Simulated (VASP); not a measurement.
Calculation: PBE GGA, VASP's PBE PAW potentials (set 64) (plane waves; VASP 6.6.1).

A VASP calculation is set up with these files.

### KPOINTS
```
Automatic mesh
0
Gamma
3 4 1
0 0 0
```

**INCAR**
```
! general
SYSTEM  = InSb(110) slab
PREC    = Normal
ENCUT   = 400
LREAL   = .FALSE.
LASPH   = .TRUE.   ! aspherical one-centre terms

! electronic loop
EDIFF   = 1E-5   ! SCF stop (eV)
NELM    = 100   ! most electronic steps
NELMIN  = 4
ALGO    = Normal   ! blocked Davidson
LMAXMIX = 4   ! l cut-off of mixed one-centre charges

! smearing
ISMEAR  = 0
SIGMA   = 0.05   ! width (eV)

! functional
GGA     = PE

! ions
IBRION  = 2   ! conjugate gradients
NSW     = 120
ISIF    = 2   ! forces and stress, cell fixed
EDIFFG  = -0.03   ! ionic stop

! output
LWAVE   = .TRUE.
LCHARG  = .FALSE.

! other
LDIPOL  = .TRUE.
IDIPOL  = 3
DIPOL   = 0.5 0.5 0.5
```

POSCAR:
```
InSb(110) slab
1.0
  6.6338609306   0.0000000000   0.0000000000
  0.0000000000   4.6908481088   0.0000000000
  0.0000000000   0.0000000000  34.1195519966
In Sb
8 8
Cartesian
  6.2712596493   0.0000000000  24.7568223836
  3.4610354547   2.3454240544  23.0597629625
  0.0580349419   0.0000000000  20.5981469154
  3.3573990390   2.3454240544  18.2662546607
  0.0404685737   0.0000000000  15.8532973359
  3.3749654072   2.3454240544  13.5214050812
  0.1441049894   0.0000000000  11.0597890341
  2.9543291840   2.3454240544   9.3627296130
  1.7942089827   0.0000000000  22.9117724935
  4.8786735007   2.3454240544  25.5784033716
  1.6932059550   0.0000000000  18.2273098875
  5.0216261991   2.3454240544  20.6250664947
  1.7046957338   0.0000000000  13.4944855019
  5.0101364203   2.3454240544  15.8922421091
  1.5617430354   0.0000000000   8.5411486250
  5.1111394480   2.3454240544  11.2077795031
```

POTCAR, in this order: In_d Sb (PBE.64 set). Program: vasp_std.

What VASP printed:

OSZICAR:
```
...
DAV:  15    -0.540233827115E+02   -0.19802E-03   -0.30175E-05   814   0.201E-02    0.784E-03
DAV:  16    -0.540235154563E+02   -0.13274E-03   -0.14822E-05   756   0.233E-02    0.589E-03
DAV:  17    -0.540236090361E+02   -0.93580E-04   -0.95666E-06   742   0.132E-02    0.407E-03
DAV:  18    -0.540236581396E+02   -0.49103E-04   -0.44776E-06   722   0.996E-03    0.252E-03
DAV:  19    -0.540236687127E+02   -0.10573E-04   -0.10751E-06   630   0.711E-03    0.224E-03
DAV:  20    -0.540236847088E+02   -0.15996E-04   -0.15772E-06   660   0.620E-03    0.213E-03
DAV:  21    -0.540236858159E+02   -0.11070E-05   -0.65878E-07   626   0.515E-03
   1 F= -.54023686E+02 E0= -.54023671E+02  d E =-.540237E+02
       N       E                     dE             d eps       ncg     rms          rms(c)
DAV:   1    -0.540241505416E+02   -0.46583E-03   -0.18437E-01  1122   0.118E+00    0.999E-02
DAV:   2    -0.540245254144E+02   -0.37487E-03   -0.38282E-03  1480   0.267E-01    0.266E-02
DAV:   3    -0.540245337226E+02   -0.83082E-05   -0.83185E-05  1100   0.697E-02    0.273E-02
DAV:   4    -0.540245355096E+02   -0.17870E-05   -0.70038E-06   570   0.183E-02
   2 F= -.54024536E+02 E0= -.54024521E+02  d E =-.849694E-03
       N       E                     dE             d eps       ncg     rms          rms(c)
DAV:   1    -0.540222667467E+02    0.22670E-02   -0.16577E+00  1122   0.354E+00    0.322E-01
DAV:   2    -0.540260704957E+02   -0.38037E-02   -0.39998E-02  1520   0.989E-01    0.100E-01
DAV:   3    -0.540261158911E+02   -0.45395E-04   -0.10609E-03  1556   0.313E-01    0.934E-02
DAV:   4    -0.540261183242E+02   -0.24331E-05   -0.93303E-05  1020   0.526E-02
   3 F= -.54026118E+02 E0= -.54026105E+02  d E =-.243251E-02
       N       E                     dE             d eps       ncg     rms          rms(c)
DAV:   1    -0.540063856619E+02    0.19730E-01   -0.66115E+00  1122   0.710E+00    0.719E-01
DAV:   2    -0.540251123060E+02   -0.18727E-01   -0.20020E-01  1520   0.240E+00    0.281E-01
DAV:   3    -0.540251107204E+02    0.15856E-05   -0.48293E-03  1484   0.734E-01    0.227E-01
DAV:   4    -0.540250709776E+02    0.39743E-04   -0.57043E-04  1448   0.168E-01    0.171E-01
DAV:   5    -0.540250667820E+02    0.41956E-05   -0.97135E-05   940   0.638E-02
   4 F= -.54025067E+02 E0= -.54025054E+02  d E =-.138097E-02
       N       E                     dE             d eps       ncg     rms          rms(c)
DAV:   1    -0.540179365328E+02    0.71344E-02   -0.35694E+00  1124   0.519E+00    0.506E-01
DAV:   2    -0.540263324875E+02   -0.83960E-02   -0.88233E-02  1480   0.143E+00    0.137E-01
DAV:   3    -0.540263879115E+02   -0.55424E-04   -0.21345E-03  1554   0.412E-01    0.123E-01
DAV:   4    -0.540263869736E+02    0.93792E-06   -0.19746E-04  1128   0.771E-02    0.910E-02
DAV:   5    -0.540263869528E+02    0.20749E-07   -0.19030E-05   654   0.267E-02
   5 F= -.54026387E+02 E0= -.54026374E+02  d E =-.270114E-02
       N       E                     dE             d eps       ncg     rms          rms(c)
DAV:   1    -0.540267609379E+02   -0.37396E-03   -0.18912E-01  1062   0.125E+00    0.106E-01
DAV:   2    -0.540271818023E+02   -0.42086E-03   -0.43208E-03  1464   0.320E-01    0.288E-02
DAV:   3    -0.540271901146E+02   -0.83122E-05   -0.12017E-04  1300   0.858E-02    0.301E-02
DAV:   4    -0.540271900512E+02    0.63326E-07   -0.58910E-06   552   0.165E-02
   6 F= -.54027190E+02 E0= -.54027177E+02  d E =-.803098E-03
       N       E                     dE             d eps       ncg     rms          rms(c)
DAV:   1    -0.540248547431E+02    0.23354E-02   -0.17075E+00  1070   0.375E+00    0.328E-01
DAV:   2    -0.540289077319E+02   -0.40530E-02   -0.42281E-02  1448   0.967E-01    0.101E-01
DAV:   3    -0.540289532975E+02   -0.45566E-04   -0.99552E-04  1608   0.239E-01    0.967E-02
DAV:   4    -0.540289552848E+02   -0.19873E-05   -0.67544E-05   958   0.493E-02
   7 F= -.54028955E+02 E0= -.54028941E+02  d E =-.256833E-02
       N       E                     dE             d eps       ncg     rms          rms(c)
DAV:   1    -0.540106738220E+02    0.18279E-01   -0.68130E+00  1070   0.753E+00    0.715E-01
DAV:   2    -0.540296282152E+02   -0.18954E-01   -0.20147E-01  1448   0.224E+00    0.264E-01
DAV:   3    -0.540296231097E+02    0.51055E-05   -0.43555E-03  1514   0.587E-01    0.216E-01
DAV:   4    -0.540295947688E+02    0.28341E-04   -0.50573E-04  1394   0.132E-01    0.158E-01
DAV:   5    -0.540295927637E+02    0.20051E-05   -0.45382E-05   980   0.418E-02
   8 F= -.54029593E+02 E0= -.54029578E+02  d E =-.320581E-02
       N       E                     dE             d eps       ncg     rms          rms(c)
DAV:   1    -0.540271691961E+02    0.24256E-02   -0.11936E+00  1062   0.314E+00    0.276E-01
DAV:   2    -0.540297564687E+02   -0.25873E-02   -0.26317E-02  1464   0.696E-01    0.585E-02
DAV:   3    -0.540298017903E+02   -0.45322E-04   -0.57062E-04  1570   0.123E-01    0.675E-02
DAV:   4    -0.540298032242E+02   -0.14339E-05   -0.25895E-05   798   0.377E-02
   9 F= -.54029803E+02 E0= -.54029789E+02  d E =-.341627E-02
       N       E                     dE             d eps       ncg     rms          rms(c)
DAV:   1    -0.540289126606E+02    0.88913E-03   -0.92674E-01  1084   0.282E+00    0.241E-01
DAV:   2    -0.540309749007E+02   -0.20622E-02   -0.21188E-02  1456   0.647E-01    0.602E-02
DAV:   3    -0.540309983643E+02   -0.23464E-04   -0.41802E-04  1554   0.122E-01    0.635E-02
DAV:   4    -0.540309992509E+02   -0.88659E-06   -0.24594E-05   712   0.307E-02
  10 F= -.54030999E+02 E0= -.54030986E+02  d E =-.119603E-02
       N       E                     dE             d eps       ncg     rms          rms(c)
DAV:   1    -0.540287697084E+02    0.22287E-02   -0.12835E+00  1084   0.331E+00    0.270E-01
DAV:   2    -0.540316621554E+02   -0.28924E-02   -0.29826E-02  1464   0.779E-01    0.840E-02
DAV:   3    -0.540316920081E+02   -0.29853E-04   -0.60211E-04  1582   0.133E-01    0.844E-02
DAV:   4    -0.540316925323E+02   -0.52427E-06   -0.26536E-05   740   0.371E-02
  11 F= -.54031693E+02 E0= -.54031681E+02  d E =-.188931E-02
       N       E                     dE             d eps       ncg     rms          rms(c)
DAV:   1    -0.540315896176E+02    0.10239E-03   -0.71709E-02  1098   0.781E-01    0.623E-02
DAV:   2    -0.540317466766E+02   -0.15706E-03   -0.15896E-03  1464   0.183E-01    0.208E-02
DAV:   3    -0.540317478221E+02   -0.11455E-05   -0.24382E-05   686   0.383E-02    0.169E-02
DAV:   4    -0.540317486081E+02   -0.78598E-06   -0.69279E-06   564   0.185E-02
  12 F= -.54031749E+02 E0= -.54031737E+02  d E =-.194538E-02
       N       E                     dE             d eps       ncg     rms          rms(c)
DAV:   1    -0.540310450354E+02    0.70279E-03   -0.73654E-01  1056   0.250E+00    0.196E-01
DAV:   2    -0.540326266816E+02   -0.15816E-02   -0.16202E-02  1464   0.566E-01    0.584E-02
DAV:   3    -0.540326515496E+02   -0.24868E-04   -0.33186E-04  1556   0.111E-01    0.618E-02
DAV:   4    -0.540326538876E+02   -0.23380E-05   -0.12108E-05   606   0.256E-02
  13 F= -.54032654E+02 E0= -.54032644E+02  d E =-.905279E-03
       N       E                     dE             d eps       ncg     rms          rms(c)
DAV:   1    -0.540167158827E+02    0.15936E-01   -0.65964E+00  1056   0.753E+00    0.682E-01
DAV:   2    -0.540337560141E+02   -0.17040E-01   -0.18103E-01  1496   0.209E+00    0.229E-01
DAV:   3    -0.540336823402E+02    0.73674E-04   -0.32325E-03  1450   0.358E-01    0.198E-01
DAV:   4    -0.540336658631E+02    0.16477E-04   -0.32219E-04  1322   0.111E-01    0.143E-01
DAV:   5    -0.540336678249E+02   -0.19618E-05   -0.24168E-05   660   0.410E-02
  14 F= -.54033668E+02 E0= -.54033660E+02  d E =-.191922E-02
```

### OUTCAR
```
------------------------ aborting loop because EDIFF is reached ----------------------------------------
  FORCE on cell =-STRESS in cart. coord.  units (eV):
  Direction    XX          YY          ZZ          XY          YZ          ZX
  --------------------------------------------------------------------------------------
  Total       -1.0809108     -0.3590372     -0.0428838      0.0000000      0.0000000      0.0000000
  in kB       -1.6310955     -0.5417875     -0.0647117      0.0000000      0.0000000      0.0000000
  external PRESSURE =      -0.7458649 kB  Pullay stress =       0.0000000 kB
  volume of cell :     1061.75
      direct lattice vectors                 reciprocal lattice vectors
     6.633860931  0.000000000  0.000000000     0.150741779  0.000000000  0.000000000
     0.000000000  4.690848109  0.000000000     0.000000000  0.213181066  0.000000000
     0.000000000  0.000000000 34.119551997     0.000000000  0.000000000  0.029308708
  FREE ENERGIE OF THE ION-ELECTRON SYSTEM (eV)
  ---------------------------------------------------
  free  energy   TOTEN  =       -54.0336678249 eV

  energy  without entropy=      -54.0336523428  energy(sigma->0) =      -54.03366008

 reached required accuracy - stopping structural energy minimisation
```
(Selected blocks of OUTCAR.)

**CONTCAR**
```
InSb(110) slab
   1.00000000000000
     6.6338609306000000    0.0000000000000000    0.0000000000000000
     0.0000000000000000    4.6908481088000000    0.0000000000000000
     0.0000000000000000    0.0000000000000000   34.1195519966000020
  In              Sb
     8     8
Direct
     0.9397050681882041    0.0000000000000000    0.7244437835769509
     0.5182407005664821    0.5000000000000000    0.6758246454862931
     0.0107130473201796    0.0000000000000000    0.6016827087310072
     0.5112279867278393    0.5000000000000000    0.5358494734654010
     0.0112279867278393    0.0000000000000000    0.4641505265345992
     0.5107130473201796    0.5000000000000000    0.3983172912689929
     0.0182407005664821    0.0000000000000000    0.3241753545137070
     0.4397050681882040    0.5000000000000000    0.2755562164230490
     0.2666600688034086    0.0000000000000000    0.6704110576292941
     0.7320829699226675    0.5000000000000000    0.7494449335343796
     0.2614085671992361    0.0000000000000000    0.5332219428407385
     0.7599615912719897    0.5000000000000000    0.6049112519886261
     0.2599615912719899    0.0000000000000000    0.3950887480113739
     0.7614085671992360    0.5000000000000000    0.4667780571592616
     0.2320829699226677    0.0000000000000000    0.2505550664656205
     0.7666600688034086    0.5000000000000000    0.3295889423707062
```

The cell is a thin slab with vacuum, built from InSb (zinc blende): (110) face.
